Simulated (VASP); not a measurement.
# EuCl2 (R-3m) in VASP: single point with PBE

Aim: the single point of EuCl2 with PBE.

Program: VASP 6.6.1. These are calculated values, not measurements. Logs are shortened: lines on timing, memory, paths and dates and some standing lists are left out, and cuts for length are marked.

### Step 1. The structure

Symmetry: R-3m, No. 166, trigonal system. The conventional cell has a = 4.378 Å, b = 4.378 Å, c = 19.856 Å, α = 90.00°, β = 90.00°, γ = 120.00°. Eu (site symmetry -3m) has 6 Cl at 3.00 Å as nearest neighbours. Around Cl (site symmetry 3m) lie 3 Eu at 3.00 Å.

The cell was built by a generator and needn't be a form met in nature.

### Step 2. Single point, PBE, collinear spin, typed start

INCAR

```
SYSTEM = EuCl2
PREC = Accurate
ENCUT = 520
EDIFF = 1E-7
ISMEAR = -1
SIGMA = 0.05
LREAL = .False.
LASPH = .True.
NELM = 150
ALGO = Normal
ISIF = 2
LWAVE = .False.
LCHARG = .True.
ISPIN = 2
MAGMOM = 8.5 0 0
LORBIT = 11
LMAXMIX = 6
GGA = PE
LELF = .True.
LVHAR = .True.
NBANDS = 26
```

KPOINTS

```
regular mesh
0
Gamma
  7 7 7
  0 0 0
```

POSCAR

```
EuCl2
1.0
    2.1892146500      1.2639436700      6.6188204000
   -2.1892146500      1.2639436700      6.6188204000
    0.0000000000     -2.5278873400      6.6188204000
Eu Cl
1 2
Direct
    0.0000000000      0.0000000000      0.0000000000
    0.2520000000      0.2520000000      0.2520000000
    0.7480000000      0.7480000000      0.7480000000
```

Potentials or basis: VASP PAW PBE potentials, release 64 (Eu, Cl).

On the command line:

```
> cat potpaw_PBE.64/Eu/POTCAR potpaw_PBE.64/Cl/POTCAR > POTCAR
> mpirun -np 1 vasp_std > vasp.out
```

OUTCAR:

```text
SYSTEM = EuCl2
   PREC = Accurate
   ENCUT = 520
   EDIFF = 1E-7
   ISMEAR = -1
   LREAL = .False.
   LASPH = .True.
   NELM = 150
   ISIF = 2
   ISPIN = 2
   LORBIT = 11
   GGA = PE

 ion  position               nearest neighbor table
   1  0.000  0.000  0.000-   3 3.00   3 3.00   2 3.00   2 3.00   3 3.00   2 3.00
   2  0.252  0.252  0.252-   1 3.00   1 3.00   1 3.00
   3  0.748  0.748  0.748-   1 3.00   1 3.00   1 3.00

  LATTYP: Found a trigonal (rhomboedric) cell.
 ALAT       =     7.0851251134
 COS(alpha) =     0.8090535270

  Lattice vectors:

 A1 = (   2.1892146500,   1.2639436700,   6.6188204000)
 A2 = (  -2.1892146500,   1.2639436700,   6.6188204000)
 A3 = (   0.0000000000,  -2.5278873400,   6.6188204000)

Analysis of symmetry for initial positions (statically):
=====================================================================
 Subroutine PRICEL returns:
 Original cell was already a primitive cell.

 Routine SETGRP: Setting up the symmetry group for a
 trigonal (rhombohedral) supercell.

 Subroutine GETGRP returns: Found 12 space group operations
 (whereof 12 operations were pure point group operations)
 out of a pool of 12 trial point group operations.

The static configuration has the point symmetry D_3d.

Analysis of symmetry for dynamics (positions and initial velocities):
=====================================================================
 Subroutine PRICEL returns:
 Original cell was already a primitive cell.

 Routine SETGRP: Setting up the symmetry group for a
 trigonal (rhombohedral) supercell.

 Subroutine GETGRP returns: Found 12 space group operations
 (whereof 12 operations were pure point group operations)
 out of a pool of 12 trial point group operations.

The dynamic configuration has the point symmetry D_3d.

Analysis of structural, dynamic, and magnetic symmetry:
=====================================================================
 Subroutine PRICEL returns:
 Original cell was already a primitive cell.

 Routine SETGRP: Setting up the symmetry group for a
 trigonal (rhombohedral) supercell.

 Subroutine GETGRP returns: Found 12 space group operations
 (whereof 12 operations were pure point group operations)
 out of a pool of 12 trial point group operations.

The overall configuration has the point symmetry D_3d.

 Subroutine INISYM returns: Found 12 space group operations
 (whereof 12 operations are pure point group operations),
 and found     1 'primitive' translations

[... 118 lines left out ...]
  Fermi-wavevector in a.u.,A,eV,Ry     =   1.073691  2.028982 15.684973  1.152813
  Thomas-Fermi vector in A             =   2.209498
   LORBIT       =     11    0 simple, 1 ext, 2 COOP (PROOUT), +10 PAW based schemes
   GGA     = PE    functional components
   LHFCALC =     F    Hartree Fock is set to
   AEXX    =    0.0000 exact exchange contribution
   IVDW    =     0    specifies the selected vdW correction
   LEPSILON=     F    determine dielectric tensor
   LRPA    =     F    only Hartree local field effects (RPA)
 spin polarized calculation
  energy-cutoff  :      520.00
  volume of cell :      109.89
 maximum number of plane-waves:      2976
 NGX is ok and might be reduce to    54
   NGX = 27   NGY = 27   NGZ = 27

 number of electron      31.0000001 magnetization       7.0000102

 Free energy of the ion-electron system (eV)
  ---------------------------------------------------
  ext. energy  EPLUGINS =         0.00000000
  ---------------------------------------------------
  free energy    TOTEN  =       -22.00010395 eV

  energy without entropy =      -22.00009018  energy(sigma->0) =      -22.00009706

 E-fermi :   2.5366     XC(G=0):  -7.3963

 val. band max:        1.9521692722   @ k =   0.0000   0.0000   0.0000
 cond. band min:       2.8910416820   @ k =   0.0000   0.0000   0.0000
 fundamental gap:      0.9388724098
 Fermi energy:         2.5366233479

 spin component 1

 k-point     1 :       0.0000    0.0000    0.0000
  band No.  band energies     occupation
      1     -39.8173      1.00000
      2     -18.7736      1.00000
      3     -18.6530      1.00000
      4     -18.6530      1.00000
      5     -14.5402      1.00000
      6     -14.1897      1.00000
[... 685 lines left out ...]
     25       5.7050      0.00000
     26       7.0779      0.00000

 [... further k-points ...]

 spin component 2

 k-point     1 :       0.0000    0.0000    0.0000
  band No.  band energies     occupation
      1     -36.6726      1.00000
      2     -16.6414      1.00000
      3     -16.3679      1.00000
      4     -16.3679      1.00000
      5     -14.5491      1.00000
      6     -14.0542      1.00000
[... 685 lines left out ...]
     25       6.8078      0.00000
     26       7.6002      0.00000

 [... further k-points ...]
[... 5 lines left out ...]
  --------------------------------------------------------------------------------------
  -------------------------------------------------------------------------------------
  Total       -1.4537463     -1.4537463     -2.2412629      0.0000000      0.0000000      0.0000000
  in kB      -21.1958726    -21.1958727    -32.6780010      0.0000000      0.0000000      0.0000000
  external PRESSURE =     -25.0232488 kB  Pullay stress =       0.0000000 kB

 VOLUME and BASIS-vectors are now :
 -----------------------------------------------------------------------------
  energy-cutoff  :      520.00
  volume of cell :      109.89
      direct lattice vectors                 reciprocal lattice vectors
     2.189214650  1.263943670  6.618820400     0.228392405  0.131862417  0.050361441
    -2.189214650  1.263943670  6.618820400    -0.228392405  0.131862417  0.050361441
     0.000000000 -2.527887340  6.618820400     0.000000000 -0.263724833  0.050361441

 POSITION                                       TOTAL-FORCE (eV/Angst)
 -----------------------------------------------------------------------------------
      0.00000      0.00000      0.00000         0.000000     -0.000000     -0.000000
      0.00000      0.00000      5.00383         0.000000      0.000000      0.680977
      0.00000      0.00000     14.85263         0.000000     -0.000000     -0.680977
 -----------------------------------------------------------------------------------
    total drift:                               -0.000000     -0.000000     -0.000000

  FREE ENERGIE OF THE ION-ELECTRON SYSTEM (eV)
  ---------------------------------------------------
  free  energy   TOTEN  =       -22.0001039461 eV

  energy  without entropy=      -22.0000901768  energy(sigma->0) =      -22.00009706

 total charge

# of ion       s       p       d       f       tot
--------------------------------------------------
    1        2.018   5.771   0.174   6.810  14.772
    2        1.593   3.535   0.000   0.000   5.128
    3        1.593   3.535   0.000   0.000   5.128
--------------------------------------------------
tot          5.205  12.840   0.174   6.810  25.029

 magnetization (x)

# of ion       s       p       d       f       tot
--------------------------------------------------
    1       -0.017  -0.120   0.034   6.787   6.685
    2       -0.001  -0.023   0.000   0.000  -0.024
    3       -0.001  -0.023   0.000   0.000  -0.024
--------------------------------------------------
tot         -0.019  -0.165   0.034   6.787   6.637
```

OSZICAR:

```text
N       E                     dE             d eps       ncg     rms          rms(c)
DAV:   1     0.245388938335E+03    0.24539E+03   -0.12043E+04  6312   0.405E+03
DAV:   2     0.306000001354E+02   -0.21479E+03   -0.17763E+03  6486   0.461E+02
DAV:   3    -0.158753390658E+02   -0.46475E+02   -0.45695E+02  7302   0.162E+02
[... 11 lines left out ...]
DAV:  15    -0.220000266422E+02   -0.96567E-04   -0.10626E-04  8038   0.121E-01    0.482E-02
DAV:  16    -0.220000780445E+02   -0.51402E-04   -0.26855E-05  6360   0.526E-02    0.489E-02
DAV:  17    -0.220001006300E+02   -0.22586E-04   -0.15830E-05  5676   0.254E-02    0.266E-02
DAV:  18    -0.220001037586E+02   -0.31286E-05   -0.35348E-06  6810   0.100E-02    0.204E-02
DAV:  19    -0.220001039061E+02   -0.14743E-06   -0.51558E-07  7378   0.474E-03    0.971E-03
DAV:  20    -0.220001039461E+02   -0.40022E-07   -0.22728E-08  3912   0.121E-03
   1 F= -.22000104E+02 E0= -.22000097E+02  d E =-.137693E-04  mag=     7.0000
```

stdout:

```text
POSCAR found type information on POSCAR EuCl
 POSCAR found :  2 types and       3 ions
 scaLAPACK will be used
 LDA part: xc-table for (Slater+PW92), standard interpolation
 POSCAR, INCAR and KPOINTS ok, starting setup
 FFT: planning ... GRIDC
 FFT: planning ... GRID_SOFT
 FFT: planning ... GRID
 WAVECAR not read
 entering main loop
```

Run time: 11 min. Hardware: 1 thread of AMD EPYC 9R45 (Zen 5), shared host; peak memory 0.58 GiB.

Results:

```yaml
Free_energy: -22.0001 eV
Pressure: -2.5 GPa
Largest_force: 0.681 eV/Å
Band_gap_on_the_k_mesh: 0.94 eV, direct
Net_moment: 7.00 μB per cell
Site_moments: Eu +6.68; Cl -0.02 μB
Valence_electrons_inside_the_program's_atomic_spheres: Eu 14.77; Cl 5.13
```

Forces in eV/Å, atoms in the order of the input:
```
Eu   0.000  0.000  0.000
Cl   0.000  0.000  0.681
Cl   0.000  0.000 -0.681
```

Caveat: spin-orbit coupling is left out, which moves the levels of the heavy elements; an odd mesh through Γ misses points on the zone boundary, where band edges often lie; a cell with one magnetic atom can't hold antiferromagnetic order, which such compounds often take; without U or exact exchange the f levels are misplaced, which can shift volumes. The state reached can hang on the start; a lower one may exist.
